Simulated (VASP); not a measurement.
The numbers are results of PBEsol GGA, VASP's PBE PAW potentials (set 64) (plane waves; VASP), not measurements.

VASP ran on this input.

KPOINTS:
```
Regular mesh
0
Gamma
  5 5 5
0 0 0
```

**INCAR**
```
LREAL = F   # projection in real space or not
EDIFF = 1E-7
LWAVE = F
ALGO = Normal
ISMEAR = -5
ISIF = 2
LORBIT = 11
NEDOS = 601   # DOS grid
NELM = 100
LCHARG = T
ENCUT = 400   # plane-wave cut-off (eV)
LMAXMIX = 4   # l cut-off of mixed one-centre charges
GGA = PS   # PBEsol
PREC = Accurate
LEFG = T
LASPH = T   # aspherical one-centre terms
SYSTEM = Cs2SnI6
```

**POSCAR**
```
Cs2SnI6
8.1598540
  0.0000000000   0.7071067674   0.7071067674
  0.7071067674   0.0000000000   0.7071067674
  0.7071067674   0.7071067674   0.0000000000
Cs Sn I
2 1 6
Cartesian
  0.3535533837   0.3535533837   0.3535533837
  1.0606601511   1.0606601511   1.0606601511
  0.0000000000   0.0000000000   0.0000000000
  1.0622310455   0.7071067674   0.7071067674
  0.3519824893   0.7071067674   0.7071067674
  0.7071067674   1.0622310455   0.7071067674
  0.7071067674   0.3519824893   0.7071067674
  0.7071067674   0.7071067674   1.0622310455
  0.7071067674   0.7071067674   0.3519824893
```

POTCAR, in this order: Cs_sv Sn_d I (PBE.64 set). Program: vasp_std.

What VASP printed:

OSZICAR:
```
       N       E                     dE             d eps       ncg     rms          rms(c)
DAV:   1     0.535462565422E+03    0.53546E+03   -0.25713E+04   904   0.120E+03
DAV:   2     0.369787152563E+02   -0.49848E+03   -0.48779E+03  1112   0.260E+02
DAV:   3    -0.230879253113E+02   -0.60067E+02   -0.59682E+02  1008   0.109E+02
DAV:   4    -0.253120828469E+02   -0.22242E+01   -0.22180E+01  1072   0.255E+01
DAV:   5    -0.253903330465E+02   -0.78250E-01   -0.78225E-01  1280   0.450E+00    0.742E+00
DAV:   6    -0.249460720453E+02    0.44426E+00   -0.68297E-01  1224   0.578E+00    0.516E+00
DAV:   7    -0.248791065617E+02    0.66965E-01   -0.48745E-01  1212   0.296E+00    0.103E+00
DAV:   8    -0.248773290542E+02    0.17775E-02   -0.39103E-02  1228   0.128E+00    0.558E-01
DAV:   9    -0.248784184207E+02   -0.10894E-02   -0.39001E-03  1108   0.284E-01    0.810E-02
DAV:  10    -0.248785213333E+02   -0.10291E-03   -0.20508E-04  1104   0.654E-02    0.453E-02
DAV:  11    -0.248786265686E+02   -0.10524E-03   -0.10253E-04  1144   0.444E-02    0.114E-02
DAV:  12    -0.248786409783E+02   -0.14410E-04   -0.15634E-05  1048   0.173E-02    0.887E-03
DAV:  13    -0.248786431704E+02   -0.21921E-05   -0.45861E-06  1056   0.784E-03    0.180E-03
DAV:  14    -0.248786431699E+02    0.49567E-09   -0.21304E-07   904   0.205E-03
   1 F= -.24878643E+02 E0= -.24878643E+02  d E =0.000000E+00
```

**OUTCAR**
```
------------------------ aborting loop because EDIFF is reached ----------------------------------------
  FORCE on cell =-STRESS in cart. coord.  units (eV):
  Direction    XX          YY          ZZ          XY          YZ          ZX
  --------------------------------------------------------------------------------------
  Total        0.0559731      0.0559731      0.0559731      0.0000000      0.0000000      0.0000000
  in kB        0.2334306      0.2334306      0.2334306      0.0000000      0.0000000      0.0000000
  external PRESSURE =       0.2334306 kB  Pullay stress =       0.0000000 kB
  volume of cell :      384.18
      direct lattice vectors                 reciprocal lattice vectors
     0.000000000  5.769887984  5.769887984    -0.086656795  0.086656795  0.086656795
     5.769887984  0.000000000  5.769887984     0.086656795 -0.086656795  0.086656795
     5.769887984  5.769887984  0.000000000     0.086656795  0.086656795 -0.086656795
  FREE ENERGIE OF THE ION-ELECTRON SYSTEM (eV)
  ---------------------------------------------------
  free  energy   TOTEN  =       -24.8786431699 eV

  energy  without entropy=      -24.8786431699  energy(sigma->0) =      -24.87864317

 total charge

# of ion       s       p       d       tot
------------------------------------------
    1        1.849   4.690   0.025   6.565
    2        1.849   4.690   0.025   6.565
    3        1.072   0.943  10.081  12.096
    4        1.513   2.766   0.012   4.291
    5        1.513   2.766   0.012   4.291
    6        1.513   2.766   0.012   4.291
    7        1.513   2.766   0.012   4.291
    8        1.513   2.766   0.012   4.291
    9        1.513   2.766   0.012   4.291
--------------------------------------------------
tot         13.851  26.920  10.202  50.973

 Electric field gradients after diagonalization (V/A^2)
 (convention: |V_zz| > |V_xx| > |V_yy|)
----------------------------------------------------------------------
 ion       V_xx      V_yy      V_zz     asymmetry (V_yy - V_xx)/ V_zz
----------------------------------------------------------------------
   1       0.001     0.001    -0.001       0.000
   2       0.001     0.001    -0.001       0.000
   3      -0.003    -0.003     0.007       0.000
   4    -273.935  -273.935   547.871       0.000
   5    -273.935  -273.935   547.871       0.000
   6    -273.935  -273.935   547.871       0.000
   7    -273.935  -273.935   547.871       0.000
   8    -273.935  -273.935   547.871       0.000
   9    -273.935  -273.935   547.871       0.000
```
(Selected blocks of OUTCAR.)

OUTCAR:
```
 val. band max:        2.0277868530   @ k =   0.0000   0.0000   0.0000

 cond. band min:       2.0277868531   @ k =   0.0000   0.0000   0.0000


 Fermi energy:         2.0282392847

 k-point     1 :       0.0000    0.0000    0.0000
  band No.  band energies     occupation
      1     -19.3236      2.00000
      2     -19.3236      2.00000
      3     -19.2705      2.00000
      4     -19.2705      2.00000
      5     -19.2705      2.00000
      6     -18.3607      2.00000
      7     -18.3560      2.00000
      8     -10.2901      2.00000
      9      -9.4902      2.00000
     10      -9.4902      2.00000
     11      -9.4902      2.00000
     12      -9.1279      2.00000
     13      -9.1279      2.00000
     14      -5.2730      2.00000
     15      -5.2730      2.00000
     16      -5.2730      2.00000
     17      -5.2106      2.00000
     18      -5.2106      2.00000
     19      -5.2106      2.00000
     20      -4.9345      2.00000
     21      -1.3216      2.00000
     22      -1.3216      2.00000
     23      -1.3216      2.00000
     24      -0.0907      2.00000
     25      -0.0907      2.00000
     26      -0.0907      2.00000
     27       1.1355      2.00000
     28       1.1355      2.00000
     29       1.1355      2.00000
     30       1.4149      2.00000
     31       1.4149      2.00000
     32       1.5543      2.00000
     33       1.5543      2.00000
     34       1.5543      2.00000
     35       1.9144      2.00000
     36       2.0278      2.00000
     37       2.0278      2.00000
     38       2.0278      0.00000
     39       5.8714      0.00000
     40       5.8714      0.00000
     41       5.8714      0.00000
     42       6.0167      0.00000
     43       6.3889      0.00000
     44       6.3889      0.00000

 k-point     2 :       0.2000    0.0000    0.0000
  band No.  band energies     occupation
      1     -19.3236      2.00000
      2     -19.3236      2.00000
      3     -19.2705      2.00000
      4     -19.2705      2.00000
...
```

For a metal the tetrahedron method with Blöchl corrections gives inexact stress and forces. Unless said otherwise, spin-orbit coupling is left out, though it shifts the bands of the heavy elements here.

The structure comes from a computed database's Cs2SnI6 entry (Fm-3m); how it stands against other phases isn't given here. It was relaxed first, which changed the volume by -6 %.
